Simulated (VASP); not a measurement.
A convergence study with VASP on ZnSe (space group no. 216 when undisturbed): one setting is varied, all else stays as given below, so the limit is that of these other settings. One atom is moved off its site, so that forces are finite.

```yaml
crystal:
  lattice:
    - [0.00000, 2.82083, 2.82083]
    - [2.82083, 0.00000, 2.82083]
    - [2.82083, 2.82083, 0.00000]
  atoms:
    - { symbol: Zn, position: [0.00512, 0.00512, 0.00512] }
    - { symbol: Se, position: [0.25000, 0.25000, 0.25000] }
```

Calculation: LDA (Ceperley-Alder, Perdew-Zunger), VASP's LDA PAW potentials (set 64) (plane waves; VASP 6.6.1). The tightest run used: 720 eV cut-off, 8×8×8 Γ-centred mesh, Fermi-Dirac smearing of 0.010 eV, potentials Zn Se.

### Question
The settings run are ENCUT = 105; ENCUT = 120; ENCUT = 135; ENCUT = 150; ENCUT = 165; ENCUT = 180; ENCUT = 210; ENCUT = 240; ENCUT = 270; ENCUT = 330; ENCUT = 360; ENCUT = 405; ENCUT = 450; ENCUT = 525; ENCUT = 600; ENCUT = 720. From which on does the stress (every component) stay within 0.5 GPa of the tightest run?

### Answer
From ENCUT = 330 on: it is off by 0.13 there and by no more than 0.5 in any finer run, while ENCUT = 270 is off by 1.01.
```
setting      E (eV/atom)  pressure (GPa)  plane waves  difference judged (GPa)
-----------  -----------  --------------  -----------  -----------------------
ENCUT = 105      31.7777        -1058.38          117                  1056.15
ENCUT = 120      12.7626         -616.12          144                   613.89
ENCUT = 135       3.9281         -358.36          169                   356.13
ENCUT = 150      -0.0577         -209.41          200                   207.18
ENCUT = 165      -2.0900         -119.92          228                   117.70
ENCUT = 180      -3.0063          -69.38          262                    67.15
ENCUT = 210      -3.5685          -22.89          331                    20.66
ENCUT = 240      -3.6563           -7.80          392                     5.58
ENCUT = 270      -3.6735           -3.23          469                     1.01
ENCUT = 330      -3.6764           -2.35          620                     0.13
ENCUT = 360      -3.6762           -2.48          725                     0.26
ENCUT = 405      -3.6763           -2.44          869                     0.22
ENCUT = 450      -3.6765           -2.31          982                     0.08
ENCUT = 525      -3.6767           -2.22         1243                     0.00
ENCUT = 600      -3.6767           -2.25         1524                     0.02
ENCUT = 720      -3.6767           -2.22         1996                     0.00
```

Left out are rungs that failed or repeat a setting and relaxations that didn't move; long series are thinned to 24 rows.

The structure is a typed ZnSe crystal (space group no. 216). The cell was not relaxed at this level, it is distorted from the ideal structure.
